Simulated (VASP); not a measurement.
Calculation: LDA (Ceperley-Alder, Perdew-Zunger), VASP's LDA PAW potentials (set 64) (plane waves; VASP).

VASP input:

**INCAR**
```
SYSTEM = AlB2
PREC = Accurate
ENCUT = 520
EDIFF = 1E-7
NELM = 100
ALGO = Normal
LREAL = .FALSE.
LASPH = .TRUE.
ISMEAR = -5
LWAVE = .FALSE.
LCHARG = .TRUE.
LORBIT = 11
NEDOS = 601
ISIF = 2
LEFG = .TRUE.
```

**KPOINTS**
```
Automatic mesh
0
Gamma
13 13 11
0 0 0
```

File POSCAR:
```
AlB2
2.974090
  0.4999999861  -0.8660252289   0.0000000000
  0.4999999861   0.8660252289   0.0000000000
  0.0000000000   0.0000000000   1.0877408383
Al B
1 2
Cartesian
  0.0000000000   0.0000000000   0.0000000000
  0.4999999861   0.2886756536   0.5438704192
  0.4999999861  -0.2886756536   0.5438704192
```

POTCAR, in this order: Al B (LDA.64 set). Program: vasp_std.

What will the output report for the number of irreducible k-points (NKPTS), largest plane-wave count, number of space-group operations, FFT grid (NGX, NGY, NGZ)?

- number of irreducible k-points (NKPTS) = 126
- largest plane-wave count = 690
- number of space-group operations = 24
- FFT grid (NGX, NGY, NGZ) = 24 × 24 × 24

The compound is AlB2 in the AlB2 type structure. It was relaxed first. The electron count is odd and the run is not spin-polarised, which forces a metal.
